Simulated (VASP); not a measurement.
VASP runs on HgO (space group P3_121) share one base input (PBEsol GGA, plane waves, VASP's PBE PAW potentials (set 64)) and change the settings named in each case.

**POSCAR**
```
HgO
3.6186050
  1.0000000000   0.0000000000   0.0000000000
 -0.4999998618   0.8660254435   0.0000000000
  0.0000000000   0.0000000000   2.4440924058
Hg O
3 3
direct
  0.2402700000   0.2402700000   0.5000000000
  0.7597300000   0.0000000000   0.8333330000
  0.0000000000   0.7597300000   0.1666670000
  0.5406100000   0.5406100000   0.0000000000
  0.4593900000   0.0000000000   0.3333330000
  0.0000000000   0.4593900000   0.6666670000
```

File KPOINTS:
```
Automatic mesh
0
Gamma
7 7 3
0 0 0
```

### INCAR
```
SYSTEM = HgO
PREC = Accurate; ENCUT = 400; LREAL = F
LASPH = T
EDIFF = 1E-6; NELM = 100; ALGO = Normal
LMAXMIX = 6
ISMEAR = 0; SIGMA = 0.01
GGA = PS
ISIF = 2
LWAVE = F; LCHARG = F
```

POTCAR, in this order: Hg O (PBE.64 set). Program: vasp_std.

```tsv
change	E(σ→0) (eV/atom)	pressure (GPa)
base run	-3.2036	-4.79
GGA removed, POTCAR Hg O (LDA.64 set)	-3.6232	(withheld)
GGA_COMPAT = .FALSE., LNONCOLLINEAR = .TRUE., LSORBIT = .TRUE., MAGMOM = 0.0 0.0 0.0 0.0 0.0 0.0 0.0 0.0 0.0 0.0 0.0 0.0 0.0 0.0 0.0 0.0 0.0 0.0, program vasp_ncl	-3.3366	(withheld)
KPOINTS 3×3×1 Γ-centred mesh	-3.2017	-4.77
```

Complete the blanks.

- GGA_COMPAT = .FALSE., LNONCOLLINEAR = .TRUE., LSORBIT = .TRUE., MAGMOM = 0.0 0.0 0.0 0.0 0.0 0.0 0.0 0.0 0.0 0.0 0.0 0.0 0.0 0.0 0.0 0.0 0.0 0.0, program vasp_ncl, pressure (GPa): -5.23
- GGA removed, POTCAR Hg O (LDA.64 set), pressure (GPa): -8.27

Energies of different potentials or functionals have different zeros.  Unless said otherwise, spin-orbit coupling is left out, though it shifts the bands of the heavy elements here. At 400 eV the pressure can carry a Pulay error.

Left out are runs that ran out of time, are held back, or changed the cell or the kind of run, fixed moments of cells without a moment, rows past the twelfth, gaps on odd meshes, pressures of charged cells and columns that move by less than the noise.

The structure comes from a computed database's HgO entry (P3_121); how it stands against other phases isn't given here. The cell was not relaxed at this level, its lattice was scaled by up to 2.5 %.
